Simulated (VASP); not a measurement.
Method: PBE GGA, VASP's PBE PAW potentials (set 64) (plane waves; VASP 6.6.1).

The input files of a VASP run:

**INCAR**
```
! general
SYSTEM   =  MgO slab of MgO/Fe
PREC     =  Normal
ENCUT    =  450
LREAL    =  Auto
LASPH    =  .TRUE.
SYMPREC  =  1E-4

! electronic loop
EDIFF    =  1E-6
NELM     =  100
NELMIN   =  4
ALGO     =  Normal

! smearing
ISMEAR   =  0
SIGMA    =  0.05

! functional
GGA      =  PE

! output
LWAVE    =  .FALSE.
LCHARG   =  .FALSE.
LORBIT   =  11
LVHAR    =  .TRUE.

! other
LDIPOL   =  .TRUE.
IDIPOL   =  3
DIPOL    =  0.5 0.5 0.5
```

### KPOINTS
```
Automatic mesh
0
Gamma
8 8 1
0 0 0
```

File POSCAR:
```
MgO slab of MgO/Fe
42.630
  0.0698315740   0.0000000000   0.0000000000
  0.0000000000   0.0698315740   0.0000000000
  0.0000000000   0.0000000000   0.5000000000
O Mg
4 4
direct
  0.5000000000   0.0000000000   0.3487504334
  0.5000000000   0.0000000000   0.5498192429
  0.0000000000   0.5000000000   0.4501807571
  0.0000000000   0.5000000000   0.6512495666
  0.0000000000   0.5000000000   0.3509973540
  0.5000000000   0.0000000000   0.4496791803
  0.0000000000   0.5000000000   0.5503208197
  0.5000000000   0.0000000000   0.6490026460
```

POTCAR, in this order: O Mg (PBE.64 set). Program: vasp_std. Read from the step before: WAVECAR.

The resulting files:

### OSZICAR
```
       N       E                     dE             d eps       ncg     rms          rms(c)
DAV:   1    -0.467102503420E+02   -0.46710E+02   -0.74485E-05   708   0.701E-02    0.154E-02
DAV:   2    -0.467102446836E+02    0.56584E-05   -0.34894E-05   823   0.529E-02    0.102E-03
DAV:   3    -0.467102450094E+02   -0.32577E-06   -0.40374E-06   693   0.131E-02    0.159E-03
DAV:   4    -0.467102449206E+02    0.88812E-07   -0.21535E-07   475   0.377E-03
   1 F= -.46710245E+02 E0= -.46710245E+02  d E =-.371794E-17
```

**OUTCAR**
```
------------------------ aborting loop because EDIFF is reached ----------------------------------------
  FORCE on cell =-STRESS in cart. coord.  units (eV):
  Direction    XX          YY          ZZ          XY          YZ          ZX
  --------------------------------------------------------------------------------------
  Total       -2.7759205     -2.7759205     -0.3956731      0.0000000      0.0000000      0.0000000
  in kB      -23.5449594    -23.5449594     -3.3560421      0.0000000      0.0000000      0.0000000
  external PRESSURE =     -16.8153203 kB  Pullay stress =       0.0000000 kB
  volume of cell :      188.89
      direct lattice vectors                 reciprocal lattice vectors
     2.976920000  0.000000000  0.000000000     0.335917660  0.000000000  0.000000000
     0.000000000  2.976920000  0.000000000     0.000000000  0.335917660  0.000000000
     0.000000000  0.000000000 21.315000000     0.000000000  0.000000000  0.046915318
 POSITION                                       TOTAL-FORCE (eV/Angst)
 -----------------------------------------------------------------------------------
      1.48846      0.00000      7.43362        -0.000000      0.000000     -0.022014
      1.48846      0.00000     11.71940        -0.000000      0.000000     -0.007662
      0.00000      1.48846      9.59560        -0.000000      0.000000      0.007662
      0.00000      1.48846     13.88138        -0.000000      0.000000      0.022014
      0.00000      1.48846      7.48151        -0.000000     -0.000000      0.003916
      1.48846      0.00000      9.58491         0.000000      0.000000      0.023041
      0.00000      1.48846     11.73009        -0.000000     -0.000000     -0.023041
      1.48846      0.00000     13.83349        -0.000000      0.000000     -0.003916
 -----------------------------------------------------------------------------------
    total drift:                                0.000000      0.000000      0.000000
  FREE ENERGIE OF THE ION-ELECTRON SYSTEM (eV)
  ---------------------------------------------------
  free  energy   TOTEN  =       -46.7102449206 eV

  energy  without entropy=      -46.7102449206  energy(sigma->0) =      -46.71024492

 total charge

# of ion       s       p       d       tot
------------------------------------------
    1        1.552   3.505   0.000   5.058
    2        1.552   3.557   0.000   5.109
    3        1.552   3.557   0.000   5.109
    4        1.552   3.505   0.000   5.058
    5        0.144   0.158   0.066   0.368
    6        0.148   0.176   0.077   0.400
    7        0.148   0.176   0.077   0.400
    8        0.144   0.158   0.066   0.368
--------------------------------------------------
tot          6.792  14.793   0.285  21.871
```
(Selected blocks of OUTCAR.)

At this cut-off the stress carries a Pulay error, which pulls relaxed volumes low.

The cell is a thin slab with vacuum, built from MgO (rock salt).
